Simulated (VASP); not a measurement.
An input for the unnamed code (written as the equivalent of a VASP run, and not itself run):

Unnamed-code input:
```yaml
crystal:
  lattice:
    - [3.1500500, 0.0000000, 0.0000000]
    - [0.0000000, 3.1500500, 0.0000000]
    - [0.0000000, 0.0000000, 3.1500500]
  atoms:
    - { symbol: Zn, position: [0.4996480, 0.4845980, 0.4809120] }
    - { symbol: Au, position: [0.0003520, 0.0154020, 0.0190880] }
kpoints:
  mp_grid: { grid: [2, 2, 2], shift: [0.5, 0.5, 0.5] }
hamiltonian:
  xc: pbesol
  pseudopotentials: { kind: paw }
scf:
  occupations: { method: methfessel_paxton, width: 0.136 }
  max_iter: 100
relax:
  max_steps: 50
  f_tol: 0.01
  cell: {}
output: { forces: true, stress: true, eigenvalues: true }
```

**Question.** Translate this input to VASP (INCAR, KPOINTS, POSCAR, choice of POTCAR).

**Answer.** Several could match; the one computed here: 
### INCAR
```
ALGO = Normal
EDIFF = 1E-6
EDIFFG = -0.01
ENCUT = 240
GGA = PS
IBRION = 2
ISIF = 3
ISMEAR = 1
LASPH = .TRUE.
LCHARG = .FALSE.
LMAXMIX = 6
LREAL = .FALSE.
LWAVE = .FALSE.
NELM = 100
NSW = 50
PREC = Accurate
SIGMA = 0.136
SYSTEM = ZnAu
```

### KPOINTS
```
Automatic mesh
0
G
  2 2 2
0.5 0.5 0.5
```

File POSCAR:
```
ZnAu
1
    3.1500500000     0.0000000000     0.0000000000
    0.0000000000     3.1500500000     0.0000000000
    0.0000000000     0.0000000000     3.1500500000
Zn Au
1 1
Direct
  0.4996480000   0.4845980000   0.4809120000
  0.0003520000   0.0154020000   0.0190880000
```

POTCAR, in this order: Zn Au (PBE.64 set). Program: vasp_std.

The two are equivalent in intent, not identical: each code has its own PAW files, so the cut-off isn't converted (ENCUT is set for VASP's; basis.ecutwfc is left out, and the unnamed code then takes the one that its files recommend); the unnamed code stops its SCF on the density residual and VASP on the energy change (EDIFF).

The structure comes from a computed database's ZnAu entry; how it stands against other phases isn't given here. In the starting cell atoms are displaced from their ideal sites. This run relaxes it. The k-mesh is coarse (spacing up to 1.19 per Å, 2π included), so the numbers may not be converged in it. The run is one of a series of settings (EDIFFG = -0.01, ENCUT = 240, IBRION = 2, ISIF = 3, NSW = 50, KPOINTS 2×2×2 Γ-centred mesh shifted by (0.5, 0.5, 0.5) against the base run), some of them coarse on purpose.
